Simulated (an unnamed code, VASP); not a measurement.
# Re (linear Re chain): VASP beside the unnamed code

One calculation is typed for both programs; each brings its own data sets. How far apart do they land? The structure shown is the end of the unnamed-code relaxation below.

Calculated with the unnamed code; plane waves, with VASP 6.6.1 beside it; PBEsol.

## 1. The structure

The cell holds 1 atom: 1 Re. Cell: a = 7.500 Å, b = 7.500 Å, c = 2.227 Å, α = 90.0°, β = 90.0°, γ = 90.0°. Vacuum lies along a and b. The structure's axis is c.

## 2. The unnamed code: relaxation, PBEsol

The unnamed code runs on its default PAW (the set named soft_2) files.

This run makes the geometry at which the two programs are then compared.

input.yaml reads:

```yaml
crystal:
  lattice:
    - [7.5, 0.0, 0.0]
    - [0.0, 7.5, 0.0]
    - [0.0, 0.0, 2.8086]
  atoms:
    - { symbol: Re, position: [0.5, 0.5, 0.0], spin: 2.0 }
magnetization:
  spin_polarized: true
kpoints:
  mp_grid: { grid: [1, 1, 29] }
scf:
  occupations: { method: fermi_dirac, width: 0.05 }
hamiltonian:
  xc: pbesol
relax:
  cell: { fix: [a, b, alpha, beta, gamma] }
  max_steps: 60
```

Command:

```sh
> dft run input.yaml --threads 4 --pin off --max-ram 8192MiB --backend cpu --events-out ev --progress --plain --runs-dir out
```

Numbers of over 12 decimals in the logs are rounded to 6 here.

What it wrote:

```text
Engine: dft, aarch64-unknown-linux-gnu
Pseudopotentials: kind: paw
Pseudopotential: Re, paw, valence charge 15, recommended cutoff 420 eV (normal), Re.paw
Functional definition: PBEsol
  exchange = pbesol_x
  correlation = pbesol_c
Crystal: 1 atoms, lattice volume = 157.984 Å³
Basis set: ecut = 420 eV, 3129 PW (Γ), exchange–correlation on 108×108×40 points (8 copies of the dense FFT grid, shifted against one another)
Bands: 13, of which v1, the nominal top of the filled ones, is band 8 counted from 1 (7 counted from 0)
Symmetry: 16 space group operations
Space group: P4/mmm (ITA 123), of the structure as read, at distance tolerance 5.4e-5 Å
Magnetic group: BNS 123.339 (UNI 999), of the structure as read, at distance tolerance 5.4e-5 Å
k-points: 15 of 29
Non-local potential: Re, projectors of the file, l = 0: 3, l = 1: 2, l = 2: 2, l = 3: 1
PAW form: soft (Blöchl's): semilocal exchange-correlation on the pseudo side does not see the compensation charge
PAW frozen core: Re, regenerated for the run's functional, and the local potential with it (the file was generated under x = pbe(κ = 0.804, μ = 0.219515), c = pbe(β = 0.066725))
PAW one-centre angular grid: Re, 590 points (default); XC on 64 Gauss nodes
Initial density: superposition of atomic densities (neutral atoms: chi_scale 0, normalization atom)
Starting moments: Σ|m| = 2 μB on 1 of 1 site
Initial wavefunctions: pseudopotential atomic-orbital guess
Functional: x = pbesol(κ = 0.804, μ = 0.123457), c = pbesol(β = 0.046)
iter 1 solved again at ethr=2.19e-3 eV; its pass at ethr=3.10e-3 eV (dr2=3.28e-1 eV) is discarded
SCF iter   1: F=—  HF=-10729.818733 eV  |F-HF|=—  |Δ(HF+E_count)|=         —  Δρ=1.83e-2 (↑1.24e-2 ↓1.83e-2)  dr2=3.34e-1  dr2_m=3.08e-1  M=2.516 μB ∫|m|=2.516 μB  β_m=0.30  ethr=2.19e-3  ⟨swp⟩=1.0  Hψ=2720  notcnv=0
Mixer restart at iter 1: flushing history
preconditioner: auto → LDOS  [metal: Δε(μ)=0.025 eV  Ē_g=4.530 eV  σ=0.050 eV  W_gap=0.12  n_scr=12 (ndim 8)  ℏωp=7.8 eV  f_vac=0.634  D(μ)=3.09/eV (n_scr^D=20)]
spin=Collinear: LDOS preconditioning applied to the charge; magnetization (m = ρ↑ − ρ↓) channel mixes plain (no charge-response kernel on spin).
SCF iter   2: F=—  HF=-10729.871456 eV  |F-HF|=—  |Δ(HF+E_count)|=   5.27e-2  Δρ=1.33e-2 (↑1.08e-2 ↓1.33e-2)  dr2=1.43e-1  dr2_m=1.93e-1  M=2.664 μB ∫|m|=2.664 μB  β_m=0.65  ethr=2.19e-3  ⟨swp⟩=1.9  Hψ=441  notcnv=0
SCF iter   3: F=—  HF=-10730.227790 eV  |F-HF|=—  |Δ(HF+E_count)|=         —  Δρ=6.22e-3 (↑6.22e-3 ↓5.57e-3)  dr2=1.35e-2  dr2_m=4.67e-2  M=3.307 μB ∫|m|=3.308 μB  β_m=0.65  ethr=9.54e-4  ⟨swp⟩=3.2  Hψ=894  notcnv=0  defer=1
Mixer restart at iter 3: flushing history
SCF iter   4: F=—  HF=-10730.227461 eV  |F-HF|=—  |Δ(HF+E_count)|=   3.29e-4  Δρ=2.66e-3 (↑2.66e-3 ↓2.38e-3)  dr2=5.12e-3  dr2_m=8.16e-3  M=3.347 μB ∫|m|=3.347 μB  β_m=0.82  ethr=9.02e-5  ⟨swp⟩=2.5  Hψ=802  notcnv=0  defer=5
SCF iter   5: F=—  HF=-10730.229526 eV  |F-HF|=—  |Δ(HF+E_count)|=   2.06e-3  Δρ=2.23e-4 (↑1.83e-4 ↓2.23e-4)  dr2=2.43e-4  dr2_m=2.96e-5  M=3.375 μB ∫|m|=3.375 μB  β_m=0.91  ethr=3.42e-5  ⟨swp⟩=2.5  Hψ=711  notcnv=0  defer=5
SCF iter   6: F=—  HF=-10730.229638 eV  |F-HF|=—  |Δ(HF+E_count)|=   1.13e-4  Δρ=4.08e-5 (↑4.08e-5 ↓3.36e-5)  dr2=4.62e-6  dr2_m=7.91e-7  M=3.374 μB ∫|m|=3.375 μB  β_m=0.90  ethr=1.62e-6  ⟨swp⟩=2.0  Hψ=641  notcnv=0  defer=5
SCF iter   7: F=—  HF=-10730.229634 eV  |F-HF|=—  |Δ(HF+E_count)|=   4.80e-6  Δρ=5.67e-6 (↑3.35e-6 ↓5.67e-6)  dr2=1.04e-7  dr2_m=1.32e-8  M=3.375 μB ∫|m|=3.375 μB  β_m=0.94  ethr=3.08e-8  ⟨swp⟩=2.2  Hψ=623  notcnv=0  defer=5
SCF iter   8: F=-10730.229634 eV  HF=-10730.229634 eV  |F-HF|=3.30e-9  |Δ(HF+E_count)|=   9.09e-8  Δρ=1.47e-6 (↑1.47e-6 ↓1.32e-6)  dr2=7.32e-9  dr2_m=8.12e-10  M=3.374 μB ∫|m|=3.375 μB  ethr=6.67e-10  ⟨swp⟩=2.2  Hψ=1297  notcnv=0
SCF 1 converged in 8 iterations: F = -10730.229634 eV  dr2 = 7.32e-9
  greatest PAW one-centre occupation: 0.999 electrons in one spin orbital (limit 2), on the Re atom at site 0 (counted from 0), in its partial waves of l = 0
relax step   1: F+E_penalty+E_count = -10730.22963366 eV  Δ(F+E_penalty+E_count) = +0.000e0 eV  max|allowed force component| = 0.000e0 eV/Å  Δτ_max = 0.0000 Å  P = -2.736 GPa  Ω = 157.984 Å³  fix = [a, b, alpha, beta, gamma]  reactions: a -0.133, b -0.133 GPa  (8 SCF iters, dr2 threshold 1.00e-7 eV, accepted)
[...]
relax step   8: F+E_penalty+E_count = -10731.46023498 eV  Δ(F+E_penalty+E_count) = -3.172e-3 eV  max|allowed force component| = 0.000e0 eV/Å  Δτ_max = 0.0000 Å  P = -0.179 GPa  Ω = 125.418 Å³  energy of the carried Pulay correction = +2.228e-3 eV  fix = [a, b, alpha, beta, gamma]  reactions: a -0.174, b -0.174 GPa  (9 SCF iters, dr2 threshold 1.00e-7 eV, accepted)
[...]
relax step   9: F+E_penalty+E_count = -10731.46031642 eV  Δ(F+E_penalty+E_count) = -8.143e-5 eV  max|allowed force component| = 0.000e0 eV/Å  Δτ_max = 0.0000 Å  P = -0.117 GPa  Ω = 125.296 Å³  energy of the carried Pulay correction = +2.237e-3 eV  fix = [a, b, alpha, beta, gamma]  reactions: a -0.174, b -0.174 GPa  (8 SCF iters, dr2 threshold 8.85e-8 eV, accepted)
[...]
relax step  10: F+E_penalty+E_count = -10731.45898691 eV  Δ(F+E_penalty+E_count) = +1.330e-3 eV  max|allowed force component| = 0.000e0 eV/Å  Δτ_max = 0.0000 Å  P = -0.121 GPa  Ω = 125.296 Å³  fix = [a, b, alpha, beta, gamma]  reactions: a -0.176, b -0.176 GPa  stress off target by 1.12e-2 GPa on what of the cell is left free  SCF on the basis re-selected at this cell (its energy is not comparable with the rows above)  (7 SCF iters)
basis re-selected at this cell: Δ(F+E_penalty+E_count) = +1.330e-3 eV, ΔP = -0.005 GPa vs the last step (what re-selecting the basis moved, of the pressure what is left beyond the Pulay correction that the steps carried, after the strain that the cell walked since its last selection, with what the two solves' SCF thresholds leave and, on support functions, any second-order correction that the steps lacked; it is no measure of the basis error at this ecutwfc). The dense FFT grid was sized anew with the basis: this SCF ran on 54×54×15 points, the steps before it on 54×54×20, so part of this shift can come from that change (see relax.cell in the input reference). [rest of the remark cut]
SCF converged after 7 iterations
Magnetization: 0.0000 μB (7.5000 up, 7.5000 down)
Absolute magnetization: 0.0000 μB (∫|ρ↑−ρ↓|, with the PAW one-centre terms)
Spin contamination: 0.0000 ħ² per cell (⟨S²⟩ above its minimum at these occupations)
Per-site moments (μB) at R_I (Å): [(1.0109030074590892e-6, 0.918841)]
Free energy (F): -10731.458987 eV
Harris-Foulkes:  -10731.458987 eV  (|F-HF|=3.64e-12)
Internal energy: -10731.444096 eV  (E = F + TS)
E sigma→0 (E₀):  -10731.451542 eV
Entropy (-TS):   -0.014891 eV (-14.891 meV/atom)
Fermi energy:    -1.639771 eV
--- Per-component energies (eV) ---
  E_band       = -447.675591
  E_kinetic    = 536.758619
  E_local      = -3580.426918  (includes V_loc(G=0)·N_el)
  E_nonlocal   = 58.061082
  E_hartree    = 1490.870639
  E_xc         = -395.054311
  E_vxc        = -296.022943  (∫ρ·V_xc dr)
  E_paw        = -8532.892137  (= ΣΔE_a)
  E_vpaw       = -147.786657  (= ΣTr[D̂ρ^β])
  E_aug_tail   = -0.000077  (compensation charges beyond the density's cutoff)
  E_ewald      = -308.994255
  E_core_change = 0.233262  (= ΣΔE_core)
  E_smearing   = -0.014891  (= −TS)
  E_closure    = -0.000000  (closes the sum)
  Σ components = -10731.458987   (vs F -10731.458987, Δ=0.00e0)
--- Forces (eV/Å), atoms counted from 1 ---
  atom   1  Re     0.00000000    -0.00000000     0.00000000
  max |Σ_I F_I| component: 1.64e-28 eV/Å
--- Stress (GPa, compression-positive) ---
       -0.176287       0.000000       0.000000
        0.000000      -0.176287       0.000000
        0.000000       0.000000      -0.011218
  P = ⅓ Tr σ = -0.1213 GPa (-1.213 kbar)
--- Relaxed structure (9 steps of the walk, 9 accepted, 1 SCFs on fresh bases) ---
  F+E_penalty+E_count = -10731.45898691 eV   max|allowed force component| = 0.000e0 eV/Å   (the final SCF, on the basis selected at the relaxed cell)
  cell:  # Å, volume = 125.2965 Å³
    - [7.5, 0.0, 0.0]
    - [0.0, 7.5, 0.0]
    - [0.0, 0.0, 2.227493]
  atoms:
    - { symbol: Re, position: [0.5, 0.5, 0.0] }
```

It took 11 s on 4 threads of Arm Neoverse V2, shared host; peak memory 0.42 GiB.

Reading the cycles: dr2 is the Hartree energy of the density residual (eV), the measure of convergence; HF is the Harris–Foulkes estimate of the energy, which meets the free energy F at convergence.

## 3. VASP: single point, PBEsol

The same cell, functional, mesh and smearing now go to VASP, with its own data sets.

Lines of VASP's logs that name or quote its potential files are left out.

INCAR reads:

```
SYSTEM = Re
ALGO = Normal
EDIFF = 1E-6
ENCUT = 520
GGA = PS
ISIF = 2
ISMEAR = -1
ISPIN = 2
LASPH = .TRUE.
LCHARG = .TRUE.
LELF = .TRUE.
LMAXMIX = 4
LORBIT = 11
LREAL = .FALSE.
LVHAR = .TRUE.
LWAVE = .FALSE.
MAGMOM = 2
NBANDS = 14
NELM = 150
PREC = Accurate
SIGMA = 0.05
```

POSCAR reads:

```
Re
1.0
    7.5000000000      0.0000000000      0.0000000000
    0.0000000000      7.5000000000      0.0000000000
    0.0000000000      0.0000000000      2.2274928734
Re
1
Direct
    0.5000000000      0.5000000000      0.0000000000
```

KPOINTS reads:

```
k-points
0
G
  1 1 29
  0 0 0
```

PAW data sets: Re (PBE family, release 64).

Command:

```sh
> mpirun -np 1 vasp_std > vasp.out
```

What it wrote:

```text
[banner, memory and clock lines left out]
POSCAR found type information on POSCAR Re
 POSCAR found :  1 types and       1 ions
|                                                                             |
|                                                                             |
|     You enforced a specific xc type in the INCAR file but a different       |
|     [... a line on the potential file left out ...]
|     I HOPE YOU KNOW WHAT YOU ARE DOING!                                     |
|                                                                             |

 LDA part: xc-table for (Slater+PW92), standard interpolation
 POSCAR, INCAR and KPOINTS ok, starting setup
 FFT: planning ... GRIDC
 FFT: planning ... GRID_SOFT
 FFT: planning ... GRID
 WAVECAR not read
 entering main loop
N       E                     dE             d eps       ncg     rms          rms(c)
DAV:   1     0.155643522635E+02    0.15564E+02   -0.22186E+03  1260   0.333E+02
DAV:   2    -0.716986059509E+01   -0.22734E+02   -0.20546E+02  1348   0.697E+01
DAV:   3    -0.766453547399E+01   -0.49467E+00   -0.49080E+00  1200   0.143E+01
DAV:   4    -0.766788568651E+01   -0.33502E-02   -0.33497E-02  1122   0.736E-01
DAV:   5    -0.766795468193E+01   -0.68995E-04   -0.68995E-04  1244   0.201E-01    0.182E+01
DAV:   6    -0.742560914679E+01    0.24235E+00   -0.26276E-01  1132   0.509E+00    0.945E+00
DAV:   7    -0.755436708174E+01   -0.12876E+00   -0.21008E-01  1014   0.371E+00    0.484E+00
DAV:   8    -0.761258662501E+01   -0.58220E-01   -0.14502E-02  1056   0.171E+00    0.689E-01
DAV:   9    -0.765889562037E+01   -0.46309E-01   -0.20503E-02   936   0.591E-01    0.271E-01
DAV:  10    -0.767593971321E+01   -0.17044E-01   -0.48527E-03   858   0.416E-01    0.129E-01
DAV:  11    -0.767854901216E+01   -0.26093E-02   -0.72506E-04   894   0.221E-01    0.103E-01
DAV:  12    -0.767914493541E+01   -0.59592E-03   -0.21220E-04   998   0.144E-01    0.573E-02
DAV:  13    -0.767949620038E+01   -0.35126E-03   -0.11775E-04   870   0.114E-01    0.456E-02
DAV:  14    -0.767951514112E+01   -0.18941E-04   -0.61821E-05   852   0.547E-02    0.144E-02
DAV:  15    -0.767952771988E+01   -0.12579E-04   -0.96276E-06   858   0.199E-02    0.905E-03
DAV:  16    -0.767953549535E+01   -0.77755E-05   -0.12111E-05   852   0.320E-02    0.721E-03
DAV:  17    -0.767953465411E+01    0.84124E-06   -0.11772E-06   868   0.746E-03
   1 F= -.76795347E+01 E0= -.76720955E+01  d E =-.148784E-01  mag=     0.0003
```

From OUTCAR (step 3):

```text
 ion  position               nearest neighbor table
   1  0.500  0.500  0.000-

The overall configuration has the point symmetry D_4h.

----------------------------------------------------------------------------------------

  volume of cell :     125.2965

  direct lattice vectors                    reciprocal lattice vectors
     7.500000000  0.000000000  0.000000000     0.133333333  0.000000000  0.000000000
     0.000000000  7.500000000  0.000000000     0.000000000  0.133333333  0.000000000
     0.000000000  0.000000000  2.227492873     0.000000000  0.000000000  0.448935219

 Following reciprocal coordinates:
            Coordinates               Weight
  0.000000  0.000000  0.000000      1.000000
  0.000000  0.000000  0.034483      2.000000
  0.000000  0.000000  0.068966      2.000000
  0.000000  0.000000  0.103448      2.000000
  0.000000  0.000000  0.137931      2.000000
  0.000000  0.000000  0.172414      2.000000
  0.000000  0.000000  0.206897      2.000000
  0.000000  0.000000  0.241379      2.000000
  0.000000  0.000000  0.275862      2.000000
  0.000000  0.000000  0.310345      2.000000
  0.000000  0.000000  0.344828      2.000000
  0.000000  0.000000  0.379310      2.000000
  0.000000  0.000000  0.413793      2.000000
  0.000000  0.000000  0.448276      2.000000
  0.000000  0.000000  0.482759      2.000000
   k-points           NKPTS =     15   k-points in BZ     NKDIM =     15   number of bands    NBANDS=     14
   number of dos      NEDOS =    301   number of ions     NIONS =      1
   total plane-waves  NPLWV =  56448
   dimension x,y,z NGX =    56 NGY =   56 NGZ =   18
[...]
4      -4.7376      1.00000
      5      -1.2649      0.00000
      6      -1.2649      0.00000
      7       1.2137      0.00000
      8       1.2888      0.00000
      9       1.2888      0.00000
     10       2.5577      0.00000
     11       4.2026      0.00000
     12       4.2026      0.00000
     13       4.8018      0.00000
     14       4.9904      0.00000

 k-point     3 :       0.0000    0.0000    0.0690
  band No.  band energies     occupation
      1      -9.3578      1.00000
      2      -5.8495      1.00000
      3      -4.6854      1.00000
      4      -4.6722      1.00000
      5      -1.5083      0.00000
      6      -1.5083      0.00000
      7       1.1936      0.00000
      8       1.1936      0.00000
      9       1.3193      0.00000
     10       2.6582      0.00000
     11       4.3625      0.00000
     12       4.3625      0.00000
     13       4.8947      0.00000
     14       5.0967      0.00000

 k-point     4 :       0.0000    0.0000    0.1034
  band No.  band energies     occupation
      1      -8.7114      1.00000
      2      -5.6898      1.00000
      3      -4.5775      1.00000
      4      -4.5648      1.00000
      5      -1.9402      0.00000
      6      -1.9402      0.00000
      7       1.1618      0.00000
      8       1.1618      0.00000
      9       1.4952      0.00000
     10       2.8255      0.00000
     11       4.5978      0.00000
     12       4.5978      0.00000
     13       5.0490      0.00000
     14       5.2737      0.00000

 k-point     5 :       0.0000    0.0000    0.1379
  band No.  band energies     occupation
      1      -7.8360      1.00000
      2      -5.4672      1.00000
      3      -4.4300      1.00000
      4      -4.4182      1.00000
      5      -2.5348      0.00000
      6      -2.5348      0.00000
      7       1.2504      0.00000
      8       1.2504      0.00000
      9       1.7415      0.00000
     10       3.0592      0.00000
     11       4.8950      0.00000
     12       4.8950      0.00000
     13       5.2638      0.00000
     14       5.5215      0.00000

------------------------ aborting loop because EDIFF is reached ----------------------------------------

  FORCE on cell =-STRESS in cart. coord.  units (eV):
  Direction    XX          YY          ZZ          XY          YZ          ZX
  --------------------------------------------------------------------------------------
  augment     9.24212     9.24212     7.79717    -0.00000    -0.00000    -0.00000
  -------------------------------------------------------------------------------------
  Total       -0.1452138     -0.1452138     -1.4111828     -0.0000000      0.0000000     -0.0000000
  in kB       -1.8568617     -1.8568617    -18.0449218     -0.0000000      0.0000000     -0.0000000
  external PRESSURE =      -7.2528818 kB  Pullay stress =       0.0000000 kB

 VOLUME and BASIS-vectors are now :
 -----------------------------------------------------------------------------
  energy-cutoff  :      520.00
  volume of cell :      125.30
      direct lattice vectors                 reciprocal lattice vectors
     7.500000000  0.000000000  0.000000000     0.133333333  0.000000000  0.000000000
     0.000000000  7.500000000  0.000000000     0.000000000  0.133333333  0.000000000
     0.000000000  0.000000000  2.227492873     0.000000000  0.000000000  0.448935219

 POSITION                                       TOTAL-FORCE (eV/Angst)
 -----------------------------------------------------------------------------------
      3.75000      3.75000      0.00000         0.000000      0.000000      0.000000
 -----------------------------------------------------------------------------------
    total drift:                                0.000000     -0.000000      0.000000

  FREE ENERGIE OF THE ION-ELECTRON SYSTEM (eV)
  ---------------------------------------------------
  free  energy   TOTEN  =        -7.6795346541 eV

  energy  without entropy=       -7.6646562501  energy(sigma->0) =       -7.67209545

 total charge
# of ion       s       p       d       tot
------------------------------------------
    1        0.673   0.234   5.050   5.956

 magnetization (x)
# of ion       s       p       d       tot
------------------------------------------
    1        0.000   0.000   0.001   0.001

[... 10 further parts left out ...]
```

## 4. Comparison

Known differences besides the potentials themselves: the data sets hold 15 valence electrons in the unnamed code (on its default PAW (the set named soft_2) files) and 7 in VASP; the cutoff is 420 eV in the unnamed code and 520 eV in VASP; the unnamed code makes its cores anew for this functional, VASP keeps those of its PBE data sets; the unnamed code's pressure holds a Pulay correction, VASP's none. Total energies have different zeros and are not compared.

Compared:

| quantity | unnamed code | VASP | difference |
| --- | --- | --- | --- |
| pressure (GPa) | -0.12 | -0.73 | +0.60 |

## 5. What came out

| Item | Value |
| --- | --- |
| difference in pressure (single point, PBEsol) | 0.60 GPa |

The difference in pressure is 0.60 GPa (single point, PBEsol), within the 1 GPa picked in this series as the mark of a large difference. The data sets hold unlike numbers of valence electrons (15 in the unnamed code and 7 in VASP), so part of the differences may come from the potentials. 1 further pair of this series is not shown here. Such differences can come from data sets, numerical settings and the points named under the comparisons, not from the functional's error against experiment.

[Lines on the potential files, build, host, timing and source positions are cut from VASP's logs without a mark.]

[Logs are printed without paths, hosts, clocks, repeated set-up lines and the standing remarks that a program may print on its own settings, such as how far it seeks lower states.]

[Hosts, paths, dates, database ids (printed as entryN), source tags and the programs' standing remarks are cut or masked in the printed files.]

[VASP runs that did not converge can be left out without a line of their own.]
